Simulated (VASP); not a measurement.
Computed with LDA (Ceperley-Alder, Perdew-Zunger), VASP's LDA PAW potentials (set 64) (plane waves; VASP).

VASP ran on this input.

**KPOINTS**
```
k-points along high-symmetry lines
15
Line-mode
Reciprocal
  0.000000   0.000000   0.000000 ! GAMMA
  0.500000   0.000000   0.500000 ! X

  0.500000   0.000000   0.500000 ! X
  0.625000   0.250000   0.625000 ! U

  0.375000   0.375000   0.750000 ! K
  0.000000   0.000000   0.000000 ! GAMMA

  0.000000   0.000000   0.000000 ! GAMMA
  0.500000   0.500000   0.500000 ! L

  0.500000   0.500000   0.500000 ! L
  0.500000   0.250000   0.750000 ! W

  0.500000   0.250000   0.750000 ! W
  0.500000   0.000000   0.500000 ! X
```

**POSCAR**
```
Ag2S
1
   -0.0000000000     3.0046759172     3.0046759172
    3.0046759172    -0.0000000000     3.0046759172
    3.0046759172     3.0046759172    -0.0000000000
Ag S
2 1
Direct
  0.7500000000   0.7500000000   0.7500000000
  0.2500000000   0.2500000000   0.2500000000
  0.0000000000   0.0000000000   0.0000000000
```

**INCAR**
```
LASPH=.True.   # aspherical one-centre terms
ISMEAR=0
LWAVE=.False.
SIGMA=0.05   # width (eV)
LCHARG=.False.
LORBIT=11   # lm-projected
PREC=Accurate
ENCUT=400
LREAL=.False.
ICHARG=11
SYSTEM=Ag2S
NELM=100
ALGO=Normal   # blocked Davidson
LMAXMIX=4   # l cut-off of mixed one-centre charges
EDIFF=1E-7
```

POTCAR, in this order: Ag S (LDA.64 set). Program: vasp_std. Read from the step before: CHGCAR.

What VASP printed:

File OSZICAR:
```
       N       E                     dE             d eps       ncg     rms          rms(c)
DAV:   1     0.134266211650E+03    0.13427E+03   -0.12410E+04  3240   0.118E+03
DAV:   2    -0.720214133639E+01   -0.14147E+03   -0.13786E+03  3540   0.271E+02
DAV:   3    -0.112178988442E+02   -0.40158E+01   -0.39746E+01  3600   0.458E+01
DAV:   4    -0.112554347807E+02   -0.37536E-01   -0.37491E-01  3504   0.473E+00
DAV:   5    -0.112559227245E+02   -0.48794E-03   -0.48791E-03  3634   0.533E-01
DAV:   6    -0.112559322687E+02   -0.95442E-05   -0.95441E-05  3646   0.710E-02
DAV:   7    -0.112559324983E+02   -0.22960E-06   -0.22993E-06  3652   0.102E-02
DAV:   8    -0.112559325051E+02   -0.68317E-08   -0.70272E-08  2660   0.163E-03
   1 F= -.11255933E+02 E0= -.11252932E+02  d E =-.600094E-02
```

### OUTCAR
```
 val. band max:        7.0753118569   @ k =   0.0357   0.0357   0.0357

 cond. band min:       7.0849527375   @ k =   0.0268   0.0268   0.0536



 k-point     1 :       0.0000    0.0000    0.0000
  band No.  band energies     occupation
      1      -6.9424      2.00000
      2       0.5651      2.00000
      3       0.5651      2.00000
      4       0.5651      2.00000
      5       1.6314      2.00000
      6       1.6314      2.00000
      7       3.5882      2.00000
      8       3.5882      2.00000
      9       3.5882      2.00000
     10       4.2767      2.00000
     11       4.2767      2.00000
     12       5.6181      2.00000
     13       7.0728      1.19797
     14       7.0728      1.19797
     15       7.0728      1.19797
     16      11.1678      0.00000
     17      11.1678      0.00000
     18      11.1678      0.00000

 k-point     2 :       0.0357    0.0000    0.0357
  band No.  band energies     occupation
      1      -6.9346      2.00000
      2       0.5520      2.00000
      3       0.5771      2.00000
      4       0.5771      2.00000
      5       1.6350      2.00000
      6       1.6454      2.00000
      7       3.5743      2.00000
      8       3.5743      2.00000
      9       3.5892      2.00000
     10       4.2438      2.00000
     11       4.2762      2.00000
     12       5.6087      2.00000
     13       7.0441      1.71239
     14       7.0441      1.71239
     15       7.1026      0.55312
     16      11.1283      0.00000
     17      11.2005      0.00000
     18      11.2005      0.00000

 k-point     3 :       0.0714    0.0000    0.0714
  band No.  band energies     occupation
      1      -6.9117      2.00000
      2       0.5147      2.00000
      3       0.6126      2.00000
      4       0.6126      2.00000
      5       1.6455      2.00000
      6       1.6861      2.00000
      7       3.5335      2.00000
      8       3.5335      2.00000
      9       3.5915      2.00000
     10       4.1480      2.00000
...
```

The density is held fixed in this step, so its total energy and stress have no physical meaning.

The structure comes from a computed database's Ag2S entry (Fm-3m); how it stands against other phases isn't given here. It was relaxed first, which changed the volume by -11 %.
